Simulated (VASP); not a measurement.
These are PBE GGA, VASP's PBE PAW potentials (set 64) (plane waves; VASP 6.6.1) values and carry that method's errors.

VASP ran on this input.

**INCAR**
```
ENCUT = 400   ! plane-wave cut-off (eV)
LCHARG = .False.
NELM = 100
LMAXMIX = 6
ISIF = 2   ! forces and stress, cell fixed
ISMEAR = 1   ! Methfessel-Paxton
LREAL = .False.   ! projection in real space or not
LWAVE = .False.
EDIFF = 1E-2
SIGMA = 0.1   ! width (eV)
SYSTEM = Er
PREC = Accurate
ALGO = Normal   ! blocked Davidson
GGA = PE   ! PBE
LASPH = .True.
```

**KPOINTS**
```
Automatic mesh
0
Gamma
11 11 6
0 0 0
```

File POSCAR:
```
Er
1
    1.8131930000    -3.0636130000     0.0000000000
    1.8131930000     3.0636130000     0.0000000000
    0.0000000000     0.0000000000     5.4381770000
Er
2
Direct
  0.3333330000   0.6666670000   0.2500000000
  0.6941370000   0.3608030000   0.7500000000
```

POTCAR, in this order: Er_3 (PBE.64 set). Program: vasp_std.

What VASP printed:

OSZICAR:
```
       N       E                     dE             d eps       ncg     rms          rms(c)
DAV:   1     0.392932882611E+02    0.39293E+02   -0.78463E+03 10935   0.118E+03
DAV:   2    -0.654852640951E+01   -0.45842E+02   -0.44511E+02 10568   0.483E+02
DAV:   3    -0.886946878981E+01   -0.23209E+01   -0.21548E+01 11371   0.563E+01
DAV:   4    -0.896966368909E+01   -0.10019E+00   -0.96070E-01 11389   0.103E+01
DAV:   5    -0.897430358391E+01   -0.46399E-02   -0.45383E-02  7043   0.185E+00    0.247E+01
DAV:   6    -0.897064428095E+01    0.36593E-02   -0.28306E-02  7975   0.372E+00
   1 F= -.89706443E+01 E0= -.89713090E+01  d E =0.199419E-02
```

File OUTCAR:
```
------------------------ aborting loop because EDIFF is reached ----------------------------------------
  FORCE on cell =-STRESS in cart. coord.  units (eV):
  Direction    XX          YY          ZZ          XY          YZ          ZX
  --------------------------------------------------------------------------------------
  Total       -1.5014761     -0.8700104     -0.9390624     -0.1538817      0.0000000      0.0000000
  in kB      -39.8169252    -23.0713906    -24.9025473     -4.0807155      0.0000000      0.0000000
  external PRESSURE =     -29.2636210 kB  Pullay stress =       0.0000000 kB
  volume of cell :       60.42
      direct lattice vectors                 reciprocal lattice vectors
     1.813193000 -3.063613000  0.000000000     0.275756635 -0.163205992  0.000000000
     1.813193000  3.063613000  0.000000000     0.275756635  0.163205992  0.000000000
     0.000000000  0.000000000  5.438177000     0.000000000  0.000000000  0.183885151
 POSITION                                       TOTAL-FORCE (eV/Angst)
 -----------------------------------------------------------------------------------
      1.81319      1.02121      1.35954         0.174049      0.055961     -0.000000
      1.91281     -1.02121      4.07863        -0.174049     -0.055961      0.000000
 -----------------------------------------------------------------------------------
    total drift:                                0.000005      0.000000      0.000000
  FREE ENERGIE OF THE ION-ELECTRON SYSTEM (eV)
  ---------------------------------------------------
  free  energy   TOTEN  =        -8.9706442810 eV

  energy  without entropy=       -8.9726384686  energy(sigma->0) =       -8.97130901
```
(Selected blocks of OUTCAR.)

### OUTCAR
```
 val. band max:        3.1041270810   @ k =   0.0909  -0.3636   0.0000

 cond. band min:       3.1079952295   @ k =  -0.4545   0.3636   0.1667


 Fermi energy:         3.1055283977

 k-point     1 :       0.0000    0.0000    0.0000
  band No.  band energies     occupation
      1     -21.7201      2.00000
      2     -21.1763      2.00000
      3     -21.1389      2.00000
      4     -21.0438      2.00000
      5     -21.0290      2.00000
      6     -20.9852      2.00000
      7      -2.4476      2.00000
      8       0.8913      2.00000
      9       4.3879     -0.00000
     10       4.8936     -0.00000
     11       5.2952      0.00000
     12       5.5642      0.00000
     13       5.9881      0.00000

 k-point     2 :       0.0909   -0.0000    0.0000
  band No.  band energies     occupation
      1     -21.7025      2.00000
      2     -21.2054      2.00000
      3     -21.1506      2.00000
      4     -21.0678      2.00000
      5     -21.0400      2.00000
      6     -20.9957      2.00000
      7      -2.2534      2.00000
      8       1.0796      2.00000
      9       4.1853     -0.00000
     10       4.5074     -0.00000
     11       5.4076      0.00000
     12       5.5497      0.00000
     13       5.8088      0.00000

 k-point     3 :      -0.0000    0.0909    0.0000
  band No.  band energies     occupation
      1     -21.7046      2.00000
      2     -21.1886      2.00000
      3     -21.1671      2.00000
      4     -21.0748      2.00000
      5     -21.0328      2.00000
      6     -20.9932      2.00000
      7      -2.2550      2.00000
      8       1.0707      2.00000
      9       4.1465     -0.00000
     10       4.5729     -0.00000
     11       5.3327      0.00000
     12       5.5934      0.00000
     13       6.0864      0.00000

 k-point     4 :       0.1818   -0.0000    0.0000
  band No.  band energies     occupation
      1     -21.6520      2.00000
      2     -21.2831      2.00000
      3     -21.1812      2.00000
...
```

The 4f electrons are frozen in the core of the lanthanide potential, so 4f levels and their magnetism are missing. Er is a metal: the band maximum and minimum printed above don't mark a gap.

The compound is Er in the hcp structure. The cell was not relaxed at this level. It is strained away from hexagonal symmetry, and atoms are displaced from their ideal sites. The run is one of a series of settings (EDIFF = 1E-2 against the base run), some of them coarse on purpose. With so loose an EDIFF, the forces and stress can be far from converged.
